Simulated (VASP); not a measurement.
Here is the system:

```yaml
crystal:
  lattice:
    - [4.04573, 0.00000, 0.00000]
    - [0.00000, 4.04573, 0.00000]
    - [0.00000, 0.00000, 4.04573]
  atoms:
    - { symbol: Tl, position: [0.00000, 0.00000, 0.00000] }
    - { symbol: Br, position: [0.50000, 0.50000, 0.50000] }
```

Method: PBE GGA, VASP's PBE PAW potentials (set 64) (plane waves; VASP). Run with 480 eV cut-off, 6×6×6 Γ-centred mesh, Gaussian smearing of 0.050 eV, potentials Tl_d Br.

Each relaxation starts from this cell; other phases were not tried.

Problem. The cell is relaxed at 1 GPa. What happens?

Solution. The volume per atom goes from 33.11 to 31.80 Å³ (-4.0 %), and the cell becomes a = b = c = 3.9915 Å, α = β = γ = 90.00°, space group Pm-3m. The gap on the mesh goes from 1.99 to 1.88 eV.

Problem. The cell is relaxed at 30 GPa. What happens?

Solution. The volume per atom goes from 33.11 to 20.80 Å³ (-37.2 %), and the cell becomes a = 3.465 Å, b = 3.465 Å, c = 3.465 Å, α = 90.00°, β = 90.00°, γ = 90.00°, space group Pm-3m. The gap on the mesh, 1.99 eV at the start, closes.

Failed runs are left out, and for metals the shear rows, which the mesh's noise covers.

The compound is TlBr in the CsCl type structure.
